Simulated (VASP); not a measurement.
A convergence study with VASP on CdTe (space group no. 216 when undisturbed): a few settings are varied, all else stays as given below, so the limit is that of these other settings. One atom is moved off its site, so that forces are finite.

```xyz
2
Lattice="0.0000 3.2497 3.2497 3.2497 0.0000 3.2497 3.2497 3.2497 0.0000" Properties=species:S:1:pos:R:3 pbc="T T T"
Cd     0.0289     0.0289     0.0289
Te     1.6249     1.6249     1.6249
```

Computed with PBE GGA, VASP's PBE PAW potentials (set 64) (plane waves; VASP). The last row used: 300 eV cut-off, 7×7×7 Γ-centred mesh, Fermi-Dirac smearing of 0.050 eV, potentials Cd Te.

Unless said otherwise, spin-orbit coupling is left out, though it shifts the bands of the heavy elements here. Gaps are read on the run's mesh, which can miss a band edge.

```
setting        E (eV/atom)  pressure (GPa)  gap on the mesh (eV)  irreducible k-points
-------------  -----------  --------------  --------------------  --------------------
EDIFF = 1E-01      -2.3867            4.96                 0.696                    44
EDIFF = 1E-02          [?]            1.68                   [?]                    44
EDIFF = 1E-03      -2.3874            2.47                 0.710                    44
EDIFF = 1E-04      -2.3875             [?]                   [?]                    44
EDIFF = 1E-05      -2.3875            2.33                 0.718                    44
EDIFF = 1E-06      -2.3875            2.33                 0.718                    44
EDIFF = 1E-07      -2.3875            2.33                 0.718                    44
EDIFF = 1E-08      -2.3875            2.33                 0.718                    44
EDIFF = 1E-10      -2.3875            2.33                 0.718                    44
EDIFF = 1E-12      -2.3875            2.33                 0.718                    44
```

Complete the blanks.

- EDIFF = 1E-02, E (eV/atom): -2.3873
- EDIFF = 1E-02, gap on the mesh (eV): 0.708
- EDIFF = 1E-04, pressure (GPa): 2.40
- EDIFF = 1E-04, gap on the mesh (eV): 0.715

Left out are rungs that failed or repeat a setting and relaxations that didn't move; long series are thinned to 24 rows.

The structure is a typed CdTe crystal (space group no. 216). The cell was not relaxed at this level, it is distorted from the ideal structure.
